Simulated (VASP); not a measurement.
Method: SCAN meta-GGA, VASP's PBE PAW potentials (set 64) (plane waves; VASP).

VASP input:

**INCAR**
```
# general
SYSTEM  = EuS
PREC    = Accurate
ENCUT   = 520   # plane-wave cut-off (eV)
LREAL   = F
LASPH   = T   # aspherical one-centre terms

# electronic loop
EDIFF   = 1E-7   # SCF stop (eV)
NELM    = 100   # most electronic steps
ALGO    = Normal
LMAXMIX = 6
LMIXTAU = T

# smearing
ISMEAR  = 0
SIGMA   = 0.05

# functional
METAGGA = SCAN

# ions
ISIF    = 2   # forces and stress, cell fixed

# output
LWAVE   = F
LCHARG  = F
```

File POSCAR:
```
EuS
1
    0.0000000000     2.9111691024     2.9111691024
    2.9111691024     0.0000000000     2.9111691024
    2.9111691024     2.9111691024     0.0000000000
Eu S
1 1
Direct
  0.0000000000   0.0000000000   0.0000000000
  0.5000000000   0.5000000000   0.5000000000
```

### KPOINTS
```
Automatic mesh
0
Gamma
8 8 8
0 0 0
```

POTCAR, in this order: Eu_2 S (PBE.64 set). Program: vasp_std.

The run wrote:

OSZICAR:
```
       N       E                     dE             d eps       ncg     rms          rms(c)
DAV:   1     0.282936371563E+02    0.28294E+02   -0.60949E+03   638   0.117E+03
DAV:   2    -0.510911667941E+02   -0.79385E+02   -0.75316E+02   928   0.305E+02
DAV:   3    -0.584759825263E+02   -0.73848E+01   -0.71691E+01  1047   0.720E+01
DAV:   4    -0.586241255501E+02   -0.14814E+00   -0.14788E+00  1030   0.893E+00
DAV:   5    -0.586257963730E+02   -0.16708E-02   -0.16699E-02  1040   0.916E-01    0.160E+01
DAV:   6    -0.568961814762E+02    0.17296E+01   -0.19091E+00  1018   0.172E+01    0.102E+01
DAV:   7    -0.569741844304E+02   -0.78003E-01   -0.37881E-01  1003   0.708E+00    0.316E+00
DAV:   8    -0.571825617018E+02   -0.20838E+00   -0.36364E-01   997   0.739E+00    0.108E+00
DAV:   9    -0.568514638627E+02    0.33110E+00   -0.33936E-01   995   0.604E+00    0.111E+00
DAV:  10    -0.570650218515E+02   -0.21356E+00   -0.88507E-02   991   0.353E+00    0.361E-01
DAV:  11    -0.570172936299E+02    0.47728E-01   -0.67815E-02   982   0.244E+00    0.122E+00
DAV:  12    -0.570712872957E+02   -0.53994E-01   -0.85698E-02  1010   0.262E+00    0.117E-01
DAV:  13    -0.570686220138E+02    0.26653E-02   -0.23835E-03   748   0.643E-01    0.155E-01
DAV:  14    -0.570690702078E+02   -0.44819E-03   -0.43114E-04  1051   0.216E-01    0.320E-02
DAV:  15    -0.570694133280E+02   -0.34312E-03   -0.16987E-04   798   0.170E-01    0.164E-02
DAV:  16    -0.570694482568E+02   -0.34929E-04   -0.13788E-05  1020   0.539E-02    0.161E-02
DAV:  17    -0.570694520798E+02   -0.38230E-05   -0.13622E-05   803   0.482E-02    0.374E-03
DAV:  18    -0.570694576391E+02   -0.55593E-05   -0.14461E-06   746   0.182E-02    0.173E-03
DAV:  19    -0.570694488663E+02    0.87728E-05   -0.37715E-07   918   0.790E-03    0.129E-03
DAV:  20    -0.570694508261E+02   -0.19598E-05   -0.31117E-07   737   0.926E-03    0.391E-04
DAV:  21    -0.570694513248E+02   -0.49873E-06   -0.23935E-08   484   0.258E-03    0.438E-04
DAV:  22    -0.570694510118E+02    0.31304E-06   -0.45859E-09   427   0.162E-03    0.345E-04
DAV:  23    -0.570694511084E+02   -0.96578E-07   -0.10498E-09   427   0.668E-04
   1 F= -.57069451E+02 E0= -.57069451E+02  d E =-.213544E-14
```

### OUTCAR
```
------------------------ aborting loop because EDIFF is reached ----------------------------------------
  FORCE on cell =-STRESS in cart. coord.  units (eV):
  Direction    XX          YY          ZZ          XY          YZ          ZX
  --------------------------------------------------------------------------------------
  Total       -0.0081400     -0.0081400     -0.0081400      0.0000000      0.0000000     -0.0000000
  in kB       -0.2643045     -0.2643045     -0.2643045      0.0000000      0.0000000     -0.0000000
  external PRESSURE =      -0.2643045 kB  Pullay stress =       0.0000000 kB
  volume of cell :       49.34
      direct lattice vectors                 reciprocal lattice vectors
     0.000000000  2.911169102  2.911169102    -0.171752304  0.171752304  0.171752304
     2.911169102  0.000000000  2.911169102     0.171752304 -0.171752304  0.171752304
     2.911169102  2.911169102  0.000000000     0.171752304  0.171752304 -0.171752304
 POSITION                                       TOTAL-FORCE (eV/Angst)
 -----------------------------------------------------------------------------------
      0.00000      0.00000      0.00000         0.000000      0.000000      0.000000
      2.91117      2.91117      2.91117        -0.000000     -0.000000     -0.000000
 -----------------------------------------------------------------------------------
    total drift:                                0.000000     -0.000000     -0.000000
  FREE ENERGIE OF THE ION-ELECTRON SYSTEM (eV)
  ---------------------------------------------------
  free  energy   TOTEN  =       -57.0694511084 eV

  energy  without entropy=      -57.0694511084  energy(sigma->0) =      -57.06945111
```
(Selected blocks of OUTCAR.)

**OUTCAR**
```
 val. band max:        1.8071245032   @ k =   0.0000   0.0000   0.0000

 cond. band min:       4.1145551245   @ k =   0.5000   0.5000   0.0000


 Fermi energy:         2.0574774002

 k-point     1 :       0.0000    0.0000    0.0000
  band No.  band energies     occupation
      1     -14.4128      2.00000
      2     -14.4128      2.00000
      3     -14.4127      2.00000
      4      -9.8338      2.00000
      5       1.8071      2.00000
      6       1.8071      2.00000
      7       1.8071      2.00000
      8       6.2847      0.00000
      9       6.2847      0.00000
     10       6.2847      0.00000
     11       6.5630      0.00000

 k-point     2 :       0.1250    0.0000    0.0000
  band No.  band energies     occupation
      1     -14.5211      2.00000
      2     -14.4175      2.00000
      3     -14.4175      2.00000
      4      -9.6496      2.00000
      5       1.1920      2.00000
      6       1.5170      2.00000
      7       1.5170      2.00000
      8       6.3271      0.00000
      9       6.5831      0.00000
     10       6.5831      0.00000
     11       7.3142      0.00000

 k-point     3 :       0.2500    0.0000    0.0000
  band No.  band energies     occupation
      1     -14.7579      2.00000
      2     -14.4290      2.00000
      3     -14.4290      2.00000
      4      -9.2164      2.00000
      5       0.0764      2.00000
      6       0.9594      2.00000
      7       0.9594      2.00000
      8       6.5746      0.00000
      9       7.3988      0.00000
     10       7.3988      0.00000
     11       8.8116      0.00000

 k-point     4 :       0.3750    0.0000    0.0000
  band No.  band energies     occupation
      1     -14.9681      2.00000
      2     -14.4403      2.00000
      3     -14.4403      2.00000
      4      -8.7862      2.00000
      5      -0.8156      2.00000
      6       0.5189      2.00000
      7       0.5189      2.00000
      8       7.2632      0.00000
      9       8.5922      0.00000
...
```

The 4f electrons are frozen in the core of the lanthanide potential, so 4f levels, which can set the real gap, and their magnetism are missing.

The compound is EuS in the rock salt structure. It was relaxed first, which changed the volume by -7 %.
